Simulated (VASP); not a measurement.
# YBRh3 (Pm-3m) in VASP: further runs, part 2 of 2

VASP 6.6.1.

**4. Single point, PBEsol**

This run uses another cell than the first one, of 14.29 Å³/atom.

The input, INCAR:

```
PREC = Accurate
ENCUT = 520
EDIFF = 1E-6
ISMEAR = -1
SIGMA = 0.1
LREAL = False
LASPH = True
NELM = 80
ALGO = Normal
ISIF = 2
LWAVE = False
LCHARG = False
GGA = PS
NBANDS = 38
```

The input, KPOINTS:

```
Automatic mesh
0
Gamma
  4 4 4
```

The input, POSCAR:

```
YBRh3
1.0
    4.1494033798      0.0000000000      0.0000000000
    0.0000000000      4.1494033798      0.0000000000
    0.0000000000      0.0000000000      4.1494033798
Y B Rh
1 1 3
Direct
    0.0000000000      0.0000000000      0.0000000000
    0.5000000000      0.5000000000      0.5000000000
    0.5000000000      0.5000000000      0.0000000000
    0.0000000000      0.5000000000      0.5000000000
    0.5000000000      0.0000000000      0.5000000000
```

Potentials or basis: VASP PAW PBE potentials, release 64 (Y_sv, B, Rh_pv).

Command:

```
> cat potpaw_PBE.64/Y_sv/POTCAR potpaw_PBE.64/B/POTCAR potpaw_PBE.64/Rh_pv/POTCAR > POTCAR
> mpirun -np 1 vasp_std > vasp.out
```

OUTCAR:

```text
PREC = Accurate
   ENCUT = 520
   EDIFF = 1E-6
   ISMEAR = -1
   LREAL = False
   LASPH = True
   NELM = 80
   ISIF = 2
   GGA = PS

 ion  position               nearest neighbor table
   1  0.000  0.000  0.000-   3 2.93   4 2.93   5 2.93   4 2.93   5 2.93   3 2.93   4 2.93   4 2.93
                             3 2.93   5 2.93   5 2.93   3 2.93
   2  0.500  0.500  0.500-   3 2.07   4 2.07   5 2.07   3 2.07   5 2.07   4 2.07
   3  0.500  0.500  0.000-   2 2.07   2 2.07   4 2.93   5 2.93   1 2.93   4 2.93   5 2.93   1 2.93
                             5 2.93   5 2.93   1 2.93   4 2.93   4 2.93   1 2.93
   4  0.000  0.500  0.500-   2 2.07   2 2.07   3 2.93   5 2.93   1 2.93   3 2.93   1 2.93   5 2.93
                             1 2.93   1 2.93   3 2.93   5 2.93   3 2.93   5 2.93
   5  0.500  0.000  0.500-   2 2.07   2 2.07   3 2.93   4 2.93   1 2.93   3 2.93   1 2.93   3 2.93
                             4 2.93   3 2.93   1 2.93   4 2.93   1 2.93   4 2.93

  LATTYP: Found a simple cubic cell.
 ALAT       =     4.1494033798

  Lattice vectors:

 A1 = (   4.1494033798,   0.0000000000,   0.0000000000)
 A2 = (   0.0000000000,   4.1494033798,   0.0000000000)
 A3 = (   0.0000000000,   0.0000000000,   4.1494033798)

Analysis of symmetry for initial positions (statically):
=====================================================================
 Subroutine PRICEL returns:
 Original cell was already a primitive cell.

 Routine SETGRP: Setting up the symmetry group for a
 simple cubic supercell.

 Subroutine GETGRP returns: Found 48 space group operations
 (whereof 48 operations were pure point group operations)
 out of a pool of 48 trial point group operations.

The static configuration has the point symmetry O_h .

Analysis of symmetry for dynamics (positions and initial velocities):
=====================================================================
 Subroutine PRICEL returns:
 Original cell was already a primitive cell.

 Routine SETGRP: Setting up the symmetry group for a
[... 117 lines left out ...]
     AMIX_MAG =   1.60;   BMIX_MAG =  1.00
  volume/ion in A,a.u.               =      14.29        96.42
  Fermi-wavevector in a.u.,A,eV,Ry     =   1.535936  2.902499 32.097505  2.359100
  Thomas-Fermi vector in A             =   2.642655
   LORBIT       =      0    0 simple, 1 ext, 2 COOP (PROOUT), +10 PAW based schemes
   GGA     = PS    functional components
   LHFCALC =     F    Hartree Fock is set to
   AEXX    =    0.0000 exact exchange contribution
   IVDW    =     0    specifies the selected vdW correction
   LEPSILON=     F    determine dielectric tensor
   LRPA    =     F    only Hartree local field effects (RPA)
 non-spin polarized calculation
  energy-cutoff  :      520.00
  volume of cell :       71.44
 maximum number of plane-waves:      1956
 NGX is ok and might be reduce to    32
   NGX = 15   NGY = 15   NGZ = 15

 number of electron      59.0000025 magnetization

 Free energy of the ion-electron system (eV)
  ---------------------------------------------------
  ext. energy  EPLUGINS =         0.00000000
  ---------------------------------------------------
  free energy    TOTEN  =       -42.25909321 eV

  energy without entropy =      -42.18305962  energy(sigma->0) =      -42.22107641

 E-fermi :   8.5405     XC(G=0): -12.9293

 val. band max:        8.4625272352   @ k =   0.5000   0.2500   0.2500
 cond. band min:       8.6545782103   @ k =   0.5000   0.5000   0.5000
 fundamental gap:      0.1920509751
 Fermi energy:         8.5405091474

 k-point     1 :       0.0000    0.0000    0.0000
  band No.  band energies     occupation
      1     -37.8773      2.00000
      2     -37.8773      2.00000
      3     -37.8773      2.00000
      4     -37.3648      2.00000
      5     -37.3648      2.00000
      6     -37.3648      2.00000
[... 399 lines left out ...]
     37      14.2249      0.00000
     38      16.4101      0.00000

------------------------ aborting loop because EDIFF is reached ----------------------------------------

  FORCE on cell =-STRESS in cart. coord.  units (eV):
  Direction    XX          YY          ZZ          XY          YZ          ZX
  --------------------------------------------------------------------------------------
  -------------------------------------------------------------------------------------
  Total       -0.0174521     -0.0174521     -0.0174521     -0.0000000      0.0000000     -0.0000000
  in kB       -0.3913819     -0.3913819     -0.3913819     -0.0000000      0.0000000     -0.0000000
  external PRESSURE =      -0.3913819 kB  Pullay stress =       0.0000000 kB

 VOLUME and BASIS-vectors are now :
 -----------------------------------------------------------------------------
  energy-cutoff  :      520.00
  volume of cell :       71.44
      direct lattice vectors                 reciprocal lattice vectors
     4.149403380  0.000000000  0.000000000     0.240998502  0.000000000  0.000000000
     0.000000000  4.149403380  0.000000000     0.000000000  0.240998502  0.000000000
     0.000000000  0.000000000  4.149403380     0.000000000  0.000000000  0.240998502

 POSITION                                       TOTAL-FORCE (eV/Angst)
 -----------------------------------------------------------------------------------
      0.00000      0.00000      0.00000         0.000000      0.000000      0.000000
      2.07470      2.07470      2.07470         0.000000      0.000000      0.000000
      2.07470      2.07470      0.00000         0.000000      0.000000      0.000000
      0.00000      2.07470      2.07470         0.000000      0.000000      0.000000
      2.07470      0.00000      2.07470         0.000000      0.000000      0.000000
 -----------------------------------------------------------------------------------
    total drift:                                0.000000     -0.000000     -0.000000

  FREE ENERGIE OF THE ION-ELECTRON SYSTEM (eV)
  ---------------------------------------------------
  free  energy   TOTEN  =       -42.2590932062 eV

  energy  without entropy=      -42.1830596199  energy(sigma->0) =      -42.22107641
```

Run time: 22 s. Hardware: 1 thread of Intel Xeon Platinum 8259CL at 2.50GHz (Skylake/Cascade Lake), shared host; peak memory 0.19 GiB.

Results:

* Free energy: -42.2591 eV
* Pressure: 0.0 GPa
* Band gap on the k mesh: zero (an odd number of electrons rules out a gap without spin polarisation)

Caveat: the k points lie up to 0.38 Å⁻¹ apart, too coarse for converged energies and pressures of a metal; the PAW data sets were made with another functional, which shifts forces and pressure a little.

The gap in the log of VASP goes by the Fermi energy; the results here count the filled bands.